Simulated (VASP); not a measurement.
Method: PBEsol GGA, VASP's PBE PAW potentials (set 64) (plane waves; VASP 6.6.1).

A VASP calculation is set up with these files.

### INCAR
```
SYSTEM = V
PREC = Accurate
ENCUT = 530
EDIFF = 1E-7
NELM = 100
ALGO = Normal
LREAL = .FALSE.
LASPH = .TRUE.
ISMEAR = 1
SIGMA = 0.1
GGA = PS
LMAXMIX = 4
LWAVE = .FALSE.
LCHARG = .FALSE.
IBRION = 6
ISIF = 3
NFREE = 2
POTIM = 0.015
NSW = 1
```

### POSCAR
```
V
1
   -2.2839820381     2.2839820381     1.2761257586
    2.2839820381    -2.2839820381     1.2761257586
    2.2839820381     2.2839820381    -1.2761257586
V
2
Direct
  0.7500000000   0.2500000000   0.5000000000
  0.0000000000   0.0000000000   0.0000000000
```

**KPOINTS**
```
Automatic
0
gamma
 15 15 15
```

POTCAR, in this order: V_sv (PBE.64 set). Program: vasp_std.

Output of the run:

OSZICAR:
```
...
DAV:   1    -0.183703626980E+02   -0.72175E-01   -0.22515E+00 37210   0.186E+01    0.217E+00
DAV:   2    -0.183145843960E+02    0.55778E-01   -0.83230E-02 38014   0.396E+00    0.103E+00
DAV:   3    -0.182983129140E+02    0.16271E-01   -0.43319E-02 43618   0.238E+00    0.114E-01
DAV:   4    -0.182982223549E+02    0.90559E-04   -0.18556E-03 33928   0.710E-01    0.383E-02
DAV:   5    -0.182981873543E+02    0.35001E-04   -0.60655E-05 50339   0.121E-01    0.133E-02
DAV:   6    -0.182981874437E+02   -0.89479E-07   -0.81487E-06 35339   0.402E-02    0.589E-03
DAV:   7    -0.182981870657E+02    0.37803E-06   -0.64105E-07 40592   0.999E-03    0.454E-04
DAV:   8    -0.182981870758E+02   -0.10053E-07   -0.65007E-09 17101   0.116E-03
   9 F= -.18298187E+02 E0= -.18298707E+02  d E =0.156094E-02
       N       E                     dE             d eps       ncg     rms          rms(c)
DAV:   1    -0.183172502681E+02   -0.19063E-01   -0.21957E+00 31260   0.228E+01    0.144E+00
DAV:   2    -0.182953897563E+02    0.21861E-01   -0.63406E-02 34259   0.353E+00    0.739E-01
DAV:   3    -0.182926189861E+02    0.27708E-02   -0.28178E-02 42636   0.183E+00    0.150E-01
DAV:   4    -0.182942024302E+02   -0.15834E-02   -0.21814E-03 40277   0.681E-01    0.490E-02
DAV:   5    -0.182952131601E+02   -0.10107E-02   -0.19196E-04 44727   0.162E-01    0.128E-02
DAV:   6    -0.182953261587E+02   -0.11300E-03   -0.14417E-05 41470   0.477E-02    0.388E-03
DAV:   7    -0.182953240913E+02    0.20673E-05   -0.45860E-07 34341   0.105E-02    0.131E-03
DAV:   8    -0.182953231750E+02    0.91639E-06   -0.22719E-08 17514   0.217E-03    0.235E-04
DAV:   9    -0.182953223466E+02    0.82834E-06   -0.46660E-09 16832   0.109E-03    0.648E-05
DAV:  10    -0.182953223443E+02    0.23592E-08   -0.12512E-09 16463   0.539E-04
  10 F= -.18295322E+02 E0= -.18295809E+02  d E =0.146093E-02
       N       E                     dE             d eps       ncg     rms          rms(c)
DAV:   1    -0.183994859032E+02   -0.10416E+00   -0.27408E+00 34382   0.230E+01    0.240E+00
DAV:   2    -0.183169690534E+02    0.82517E-01   -0.13701E-01 36752   0.503E+00    0.110E+00
DAV:   3    -0.182956242297E+02    0.21345E-01   -0.61115E-02 42767   0.263E+00    0.151E-01
DAV:   4    -0.182953626570E+02    0.26157E-03   -0.32137E-03 32045   0.873E-01    0.509E-02
DAV:   5    -0.182953248794E+02    0.37778E-04   -0.88761E-05 48427   0.119E-01    0.187E-02
DAV:   6    -0.182953224267E+02    0.24527E-05   -0.98572E-06 37909   0.540E-02    0.484E-03
DAV:   7    -0.182953223914E+02    0.35302E-07   -0.53697E-07 39424   0.114E-02
  11 F= -.18295322E+02 E0= -.18295809E+02  d E =0.146087E-02
       N       E                     dE             d eps       ncg     rms          rms(c)
DAV:   1    -0.183572551259E+02   -0.61933E-01   -0.20291E+00 34327   0.195E+01    0.146E+00
DAV:   2    -0.183188324065E+02    0.38423E-01   -0.65560E-02 37691   0.350E+00    0.760E-01
DAV:   3    -0.182980960027E+02    0.20736E-01   -0.33940E-02 42574   0.202E+00    0.157E-01
DAV:   4    -0.182960067954E+02    0.20892E-02   -0.30669E-03 40766   0.748E-01    0.436E-02
DAV:   5    -0.182954086185E+02    0.59818E-03   -0.24900E-04 46043   0.180E-01    0.147E-02
DAV:   6    -0.182953388848E+02    0.69734E-04   -0.16677E-05 40963   0.575E-02    0.455E-03
DAV:   7    -0.182953264341E+02    0.12451E-04   -0.65929E-07 34159   0.136E-02    0.800E-04
DAV:   8    -0.182953242046E+02    0.22295E-05   -0.29287E-08 18020   0.218E-03    0.281E-04
DAV:   9    -0.182953230842E+02    0.11204E-05   -0.52319E-09 16965   0.121E-03    0.127E-04
DAV:  10    -0.182953228822E+02    0.20202E-06   -0.15649E-09 16602   0.597E-04    0.514E-05
DAV:  11    -0.182953228720E+02    0.10212E-07   -0.46161E-10 16319   0.361E-04
  12 F= -.18295323E+02 E0= -.18295808E+02  d E =0.145647E-02
       N       E                     dE             d eps       ncg     rms          rms(c)
DAV:   1    -0.183994738713E+02   -0.10415E+00   -0.27058E+00 34688   0.226E+01    0.241E+00
DAV:   2    -0.183169104811E+02    0.82563E-01   -0.13892E-01 37064   0.504E+00    0.110E+00
DAV:   3    -0.182956288194E+02    0.21282E-01   -0.60469E-02 43203   0.262E+00    0.152E-01
DAV:   4    -0.182953622884E+02    0.26653E-03   -0.31733E-03 32066   0.863E-01    0.499E-02
DAV:   5    -0.182953254572E+02    0.36831E-04   -0.85967E-05 47878   0.118E-01    0.185E-02
DAV:   6    -0.182953229554E+02    0.25019E-05   -0.98334E-06 37875   0.538E-02    0.482E-03
DAV:   7    -0.182953229257E+02    0.29711E-07   -0.55249E-07 38807   0.116E-02
  13 F= -.18295323E+02 E0= -.18295808E+02  d E =0.145642E-02
       N       E                     dE             d eps       ncg     rms          rms(c)
DAV:   1    -0.183046081597E+02   -0.92852E-02   -0.26638E+00 37887   0.358E+01    0.118E+00
DAV:   2    -0.182999856998E+02    0.46225E-02   -0.18362E-01 31124   0.545E+00    0.546E-01
DAV:   3    -0.182949526070E+02    0.50331E-02   -0.15566E-02 41936   0.135E+00    0.762E-02
DAV:   4    -0.182949046879E+02    0.47919E-04   -0.76248E-04 31923   0.412E-01    0.308E-02
DAV:   5    -0.182948895365E+02    0.15151E-04   -0.33843E-05 39878   0.845E-02    0.104E-02
DAV:   6    -0.182948889547E+02    0.58178E-06   -0.42457E-06 38277   0.354E-02    0.275E-03
DAV:   7    -0.182948889346E+02    0.20163E-07   -0.39252E-07 32405   0.869E-03
  14 F= -.18294889E+02 E0= -.18295421E+02  d E =0.159518E-02
       N       E                     dE             d eps       ncg     rms          rms(c)
DAV:   1    -0.182752959784E+02    0.19593E-01   -0.36714E+00 38648   0.382E+01    0.378E-01
DAV:   2    -0.182953146353E+02   -0.20019E-01   -0.21309E-01 32889   0.494E+00    0.222E-01
DAV:   3    -0.182949289616E+02    0.38567E-03   -0.29771E-03 42670   0.755E-01    0.661E-02
DAV:   4    -0.182949012854E+02    0.27676E-04   -0.18164E-04 34640   0.210E-01    0.259E-02
DAV:   5    -0.182948889043E+02    0.12381E-04   -0.42781E-05 34855   0.114E-01    0.283E-03
DAV:   6    -0.182948889471E+02   -0.42761E-07   -0.38051E-06 34072   0.261E-02    0.116E-03
DAV:   7    -0.182948889335E+02    0.13557E-07   -0.11688E-07 25426   0.468E-03
  15 F= -.18294889E+02 E0= -.18295421E+02  d E =0.159513E-02
       N       E                     dE             d eps       ncg     rms          rms(c)
DAV:   1    -0.182778382146E+02    0.17051E-01   -0.34497E+00 22000   0.435E+01    0.245E-01
DAV:   2    -0.182957956543E+02   -0.17957E-01   -0.18673E-01 17448   0.516E+00    0.139E-01
DAV:   3    -0.182957329303E+02    0.62724E-04   -0.16651E-03 26102   0.577E-01    0.583E-02
DAV:   4    -0.182957076665E+02    0.25264E-04   -0.18478E-04 20918   0.239E-01    0.946E-03
DAV:   5    -0.182957085826E+02   -0.91618E-06   -0.23992E-05 20434   0.725E-02    0.236E-03
DAV:   6    -0.182957076981E+02    0.88456E-06   -0.12050E-06 22337   0.137E-02    0.965E-04
DAV:   7    -0.182957066890E+02    0.10091E-05   -0.12662E-07 10552   0.556E-03    0.147E-04
DAV:   8    -0.182957065138E+02    0.17526E-06   -0.25597E-08  9479   0.216E-03    0.119E-04
DAV:   9    -0.182957064634E+02    0.50329E-07   -0.47275E-09  9309   0.104E-03
  16 F= -.18295706E+02 E0= -.18296260E+02  d E =0.165921E-02
       N       E                     dE             d eps       ncg     rms          rms(c)
DAV:   1    -0.182718977993E+02    0.23809E-01   -0.52274E+00 21907   0.514E+01    0.314E-01
DAV:   2    -0.182959786854E+02   -0.24081E-01   -0.25710E-01 17720   0.567E+00    0.174E-01
DAV:   3    -0.182957570532E+02    0.22163E-03   -0.24677E-03 23160   0.774E-01    0.661E-02
DAV:   4    -0.182957125828E+02    0.44470E-04   -0.28679E-04 20462   0.259E-01    0.175E-02
DAV:   5    -0.182957064887E+02    0.60942E-05   -0.30274E-05 21019   0.111E-01    0.343E-03
DAV:   6    -0.182957064725E+02    0.16176E-07   -0.25327E-06 19242   0.192E-02    0.134E-03
DAV:   7    -0.182957064538E+02    0.18651E-07   -0.86874E-08 10959   0.497E-03
  17 F= -.18295706E+02 E0= -.18296260E+02  d E =0.165924E-02
```

OUTCAR:
```
------------------------ aborting loop because EDIFF is reached ----------------------------------------
  FORCE on cell =-STRESS in cart. coord.  units (eV):
  Direction    XX          YY          ZZ          XY          YZ          ZX
  --------------------------------------------------------------------------------------
  Total        0.2066617      0.3085216      0.2595680      0.0000000      0.0000000      0.0000000
  in kB       12.4345991     18.5633935     15.6179064      0.0000000      0.0000000      0.0000000
  external PRESSURE =      15.5386330 kB  Pullay stress =       0.0000000 kB
  volume of cell :       26.63
      direct lattice vectors                 reciprocal lattice vectors
    -2.283982038  2.283982038  1.276125759     0.000000000  0.218915907  0.391810914
     2.283982038 -2.283982038  1.276125759     0.218915907  0.000000000  0.391810914
     2.283982038  2.283982038 -1.276125759     0.218915907  0.218915907  0.000000000
 POSITION                                       TOTAL-FORCE (eV/Angst)
 -----------------------------------------------------------------------------------
     -0.00000      2.28398      0.62306         0.000000     -0.000000      0.057824
      0.00000      0.00000      0.00000        -0.000000      0.000000     -0.057824
 -----------------------------------------------------------------------------------
    total drift:                               -0.000000     -0.000000     -0.002208
  FREE ENERGIE OF THE ION-ELECTRON SYSTEM (eV)
  ---------------------------------------------------
  free  energy   TOTEN  =       -18.2957064538 eV

  energy  without entropy=      -18.2973656918  energy(sigma->0) =      -18.29625953

   1 f  =   10.310951 THz    64.785613 2PiTHz  343.936288 cm-1    42.642646 meV
             X         Y         Z           dx          dy          dz
     -0.000000  2.283982  0.638063    -0.707107   -0.000000    0.000000
      0.000000  0.000000  0.000000     0.707107    0.000000   -0.000000

   2 f  =   10.310951 THz    64.785613 2PiTHz  343.936288 cm-1    42.642646 meV
             X         Y         Z           dx          dy          dz
     -0.000000  2.283982  0.638063    -0.000000    0.707107   -0.000000
      0.000000  0.000000  0.000000     0.000000   -0.707107    0.000000

   3 f  =    6.080110 THz    38.202459 2PiTHz  202.810644 cm-1    25.145304 meV
             X         Y         Z           dx          dy          dz
     -0.000000  2.283982  0.638063    -0.000000    0.000000    0.707107
      0.000000  0.000000  0.000000     0.000000    0.000000   -0.707107

   4 f  =    0.000000 THz     0.000001 2PiTHz    0.000006 cm-1     0.000001 meV
             X         Y         Z           dx          dy          dz
     -0.000000  2.283982  0.638063    -0.098488    0.691776   -0.108379
      0.000000  0.000000  0.000000    -0.098488    0.691776   -0.108379

   5 f  =    0.000000 THz     0.000001 2PiTHz    0.000004 cm-1     0.000000 meV
             X         Y         Z           dx          dy          dz
     -0.000000  2.283982  0.638063     0.064007   -0.100093   -0.697054
      0.000000  0.000000  0.000000     0.064007   -0.100093   -0.697054

   6 f/i=    0.000000 THz     0.000000 2PiTHz    0.000002 cm-1     0.000000 meV
             X         Y         Z           dx          dy          dz
     -0.000000  2.283982  0.638063    -0.697283   -0.106899   -0.048678
      0.000000  0.000000  0.000000    -0.697283   -0.106899   -0.048678

 ELASTIC MODULI CONTR FROM IONIC RELAXATION (kBar)
 Direction    XX          YY          ZZ          XY          YZ          ZX
 --------------------------------------------------------------------------------
 XX        -180.8406    180.8406      0.0000      0.0000     -0.0000      0.0000
 YY         180.8406   -180.8406      0.0000      0.0000      0.0000     -0.0000
 ZZ           0.0000      0.0000      0.0000      0.0000      0.0000      0.0000
 XY           0.0000      0.0000      0.0000      0.0000      0.0000      0.0000
 YZ          -0.0000      0.0000      0.0000      0.0000   -299.1933     -0.0000
 ZX           0.0000     -0.0000      0.0000      0.0000     -0.0000   -299.1956
 --------------------------------------------------------------------------------

 TOTAL ELASTIC MODULI (kBar)
 Direction    XX          YY          ZZ          XY          YZ          ZX
 --------------------------------------------------------------------------------
 XX        2851.9167   1055.9861   1284.8423      0.0000     -0.0000      0.0000
 YY        1055.9861   2851.9167   1284.8423      0.0000      0.0000     -0.0000
 ZZ        1284.8423   1284.8423   3006.8254      0.0000      0.0000      0.0000
 XY           0.0000      0.0000      0.0000  -1095.8540      0.0000      0.0000
 YZ          -0.0000      0.0000      0.0000      0.0000    137.4421     -0.0000
 ZX           0.0000     -0.0000      0.0000      0.0000     -0.0000    137.4397
 --------------------------------------------------------------------------------
```
(Selected blocks of OUTCAR.)

Finite-difference elastic constants of metals are sensitive to mesh and smearing; shear constants can be off by tens of GPa.

The structure was generated: V was put into the beta-Sn type (I4_1/amd), which need not be its known phase. It was relaxed first, which changed the volume by -8 %, but a pressure of about 15 kB remains in this run. The negative XY shear modulus means that the structure is elastically unstable: only its symmetry held it in the relaxation. The run is not spin-polarised, so no magnetic state was tried.
